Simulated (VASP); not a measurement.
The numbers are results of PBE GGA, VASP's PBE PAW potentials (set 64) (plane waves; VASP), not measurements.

A VASP calculation is set up with these files.

### INCAR
```
! general
SYSTEM  = VO2
PREC    = Accurate
ENCUT   = 400
LREAL   = Auto
LASPH   = .TRUE.

! electronic loop
EDIFF   = 1E-6
NELM    = 100
ALGO    = Normal
LMAXMIX = 4

! smearing
ISMEAR  = 0
SIGMA   = 0.1

! functional
GGA     = PE

! spin
ISPIN   = 2

! ions
ISIF    = 2

! output
LWAVE   = .FALSE.
LCHARG  = .FALSE.
LORBIT  = 11
```

File KPOINTS:
```
Automatic
0
G
  1 1 1
```

**POSCAR**
```
VO2
1
    9.0144000000     0.0000000000     0.0000000000
    0.0000000000     9.0144000000     0.0000000000
    0.0000000000     0.0000000000     3.0444500000
V O
8 16
Direct
  0.0000000000   0.0000000000   0.0000000000
  0.0000000000   0.5000000000   0.0000000000
  0.5000000000   0.0000000000   0.0000000000
  0.5000000000   0.5000000000   0.0000000000
  0.2500000000   0.2500000000   0.5000000000
  0.2500000000   0.7500000000   0.5000000000
  0.7500000000   0.2500000000   0.5000000000
  0.7500000000   0.7500000000   0.5000000000
  0.1498200000   0.1498200000   0.0000000000
  0.1498200000   0.6498200000   0.0000000000
  0.6498200000   0.1498200000   0.0000000000
  0.6498200000   0.6498200000   0.0000000000
  0.3501800000   0.3501800000   0.0000000000
  0.3501800000   0.8501800000   0.0000000000
  0.8501800000   0.3501800000   0.0000000000
  0.8501800000   0.8501800000   0.0000000000
  0.1001800000   0.3998200000   0.5000000000
  0.1001800000   0.8998200000   0.5000000000
  0.6001800000   0.3998200000   0.5000000000
  0.6001800000   0.8998200000   0.5000000000
  0.3998200000   0.1001800000   0.5000000000
  0.3998200000   0.6001800000   0.5000000000
  0.8998200000   0.1001800000   0.5000000000
  0.8998200000   0.6001800000   0.5000000000
```

POTCAR, in this order: V_sv O (PBE.64 set). Program: vasp_std. The INCAR's line for the spin-polarised start is left out here.

The resulting files:

**OSZICAR**
```
       N       E                     dE             d eps       ncg     rms          rms(c)
DAV:   1     0.268311855475E+04    0.26831E+04   -0.98642E+04   528   0.143E+03
DAV:   2     0.729340188868E+02   -0.26102E+04   -0.24657E+04   544   0.501E+02
DAV:   3    -0.258240059222E+03   -0.33117E+03   -0.32356E+03   560   0.175E+02
DAV:   4    -0.269985573022E+03   -0.11746E+02   -0.11245E+02   640   0.327E+01
DAV:   5    -0.270316208766E+03   -0.33064E+00   -0.32777E+00   624   0.472E+00    0.932E+01
DAV:   6    -0.220539709569E+03    0.49776E+02   -0.51387E+02   600   0.848E+01    0.669E+01
DAV:   7    -0.222077854264E+03   -0.15381E+01   -0.44570E+02   584   0.800E+01    0.496E+01
DAV:   8    -0.204191081120E+03    0.17887E+02   -0.28250E+01   592   0.227E+01    0.198E+01
DAV:   9    -0.199874302920E+03    0.43168E+01   -0.11667E+01   640   0.124E+01    0.571E+00
DAV:  10    -0.199848162511E+03    0.26140E-01   -0.70877E-01   584   0.264E+00    0.433E+00
DAV:  11    -0.200045034189E+03   -0.19687E+00   -0.65215E-01   608   0.337E+00    0.650E+00
DAV:  12    -0.199990908693E+03    0.54125E-01   -0.52611E-02   584   0.112E+00    0.592E+00
DAV:  13    -0.199890209293E+03    0.10070E+00   -0.35789E-02   576   0.979E-01    0.641E+00
DAV:  14    -0.199855498301E+03    0.34711E-01   -0.15358E-02   616   0.560E-01    0.681E+00
DAV:  15    -0.200034726124E+03   -0.17923E+00   -0.13962E+00   584   0.605E+00    0.176E+00
DAV:  16    -0.200108556634E+03   -0.73831E-01   -0.17519E-01   608   0.176E+00    0.176E+00
DAV:  17    -0.200084740797E+03    0.23816E-01   -0.52904E-02   584   0.113E+00    0.694E-01
DAV:  18    -0.200081343310E+03    0.33975E-02   -0.11889E-02   624   0.445E-01    0.266E-01
DAV:  19    -0.200081426225E+03   -0.82915E-04   -0.14300E-03   592   0.169E-01    0.183E-01
DAV:  20    -0.200081465099E+03   -0.38874E-04   -0.25252E-04   576   0.705E-02    0.837E-02
DAV:  21    -0.200081470097E+03   -0.49984E-05   -0.12806E-04   568   0.508E-02    0.359E-02
DAV:  22    -0.200081486627E+03   -0.16530E-04   -0.19749E-05   552   0.211E-02    0.165E-02
DAV:  23    -0.200081487428E+03   -0.80086E-06   -0.47705E-06   456   0.937E-03
   1 F= -.20008149E+03 E0= -.20002083E+03  d E =-.121313E+00  mag=     8.0005
```

**OUTCAR**
```
------------------------ aborting loop because EDIFF is reached ----------------------------------------
  FORCE on cell =-STRESS in cart. coord.  units (eV):
  Direction    XX          YY          ZZ          XY          YZ          ZX
  --------------------------------------------------------------------------------------
  Total      -31.4047057    -31.4047057      1.1642765     -0.0000000      0.0000000      0.0000000
  in kB     -203.3868239   -203.3868239      7.5402236     -0.0000000      0.0000000      0.0000000
  external PRESSURE =    -133.0778081 kB  Pullay stress =       0.0000000 kB
  volume of cell :      247.39
      direct lattice vectors                 reciprocal lattice vectors
     9.014400000  0.000000000  0.000000000     0.110933617  0.000000000  0.000000000
     0.000000000  9.014400000  0.000000000     0.000000000  0.110933617  0.000000000
     0.000000000  0.000000000  3.044450000     0.000000000  0.000000000  0.328466554
  FREE ENERGIE OF THE ION-ELECTRON SYSTEM (eV)
  ---------------------------------------------------
  free  energy   TOTEN  =      -200.0814874283 eV

  energy  without entropy=     -199.9601747278  energy(sigma->0) =     -200.02083108

 total charge

# of ion       s       p       d       tot
------------------------------------------
    1        2.236   6.244   2.911  11.390
    2        2.236   6.244   2.911  11.390
    3        2.236   6.244   2.911  11.390
    4        2.236   6.244   2.911  11.390
    5        2.236   6.244   2.911  11.390
    6        2.236   6.244   2.911  11.390
    7        2.236   6.244   2.911  11.390
    8        2.236   6.244   2.911  11.390
    9        1.587   3.503   0.000   5.089
   10        1.587   3.503   0.000   5.089
   11        1.587   3.503   0.000   5.089
   12        1.587   3.503   0.000   5.089
   13        1.587   3.503   0.000   5.089
   14        1.587   3.503   0.000   5.089
   15        1.587   3.503   0.000   5.089
   16        1.587   3.503   0.000   5.089
   17        1.587   3.503   0.000   5.089
   18        1.587   3.503   0.000   5.089
   19        1.587   3.503   0.000   5.089
   20        1.587   3.503   0.000   5.089
   21        1.587   3.503   0.000   5.089
   22        1.587   3.503   0.000   5.089
   23        1.587   3.503   0.000   5.089
   24        1.587   3.503   0.000   5.089
--------------------------------------------------
tot         43.272 105.991  23.284 172.547

 magnetization (x)

# of ion       s       p       d       tot
------------------------------------------
    1        0.011   0.006   1.089   1.107
    2        0.011   0.006   1.089   1.107
    3        0.011   0.006   1.089   1.107
    4        0.011   0.006   1.089   1.107
    5        0.011   0.006   1.089   1.107
    6        0.011   0.006   1.089   1.107
    7        0.011   0.006   1.089   1.107
    8        0.011   0.006   1.089   1.107
    9       -0.003  -0.079   0.000  -0.082
   10       -0.003  -0.079   0.000  -0.082
   11       -0.003  -0.079   0.000  -0.082
   12       -0.003  -0.079   0.000  -0.082
   13       -0.003  -0.079   0.000  -0.082
   14       -0.003  -0.079   0.000  -0.082
   15       -0.003  -0.079   0.000  -0.082
   16       -0.003  -0.079   0.000  -0.082
   17       -0.003  -0.079   0.000  -0.082
   18       -0.003  -0.079   0.000  -0.082
   19       -0.003  -0.079   0.000  -0.082
   20       -0.003  -0.079   0.000  -0.082
   21       -0.003  -0.079   0.000  -0.082
   22       -0.003  -0.079   0.000  -0.082
   23       -0.003  -0.079   0.000  -0.082
   24       -0.003  -0.079   0.000  -0.082
--------------------------------------------------
tot          0.049  -1.217   8.714   7.547
```
(Selected blocks of OUTCAR.)

At this cut-off the stress carries a Pulay error, which pulls relaxed volumes low. The run has a spin-polarised start. Other spin orders were not tried in this run.

The structure is a 2×2×1 supercell of rutile VO2 (P4_2/mnm), from a computed database's entry; how it stands against other phases isn't given here. The cell was not relaxed at this level. The k-mesh is coarse (spacing up to 2.06 per Å, 2π included), with a single k-point along the short c axis, so the energy, stress and moments are not converged in it and shouldn't be read as properties of rutile VO2. The run is one of a series of settings (here a 2×2×1 supercell at Γ alone with LREAL = Auto, against the unit cell on a 6×6×9 mesh in the base run), some of them coarse on purpose.
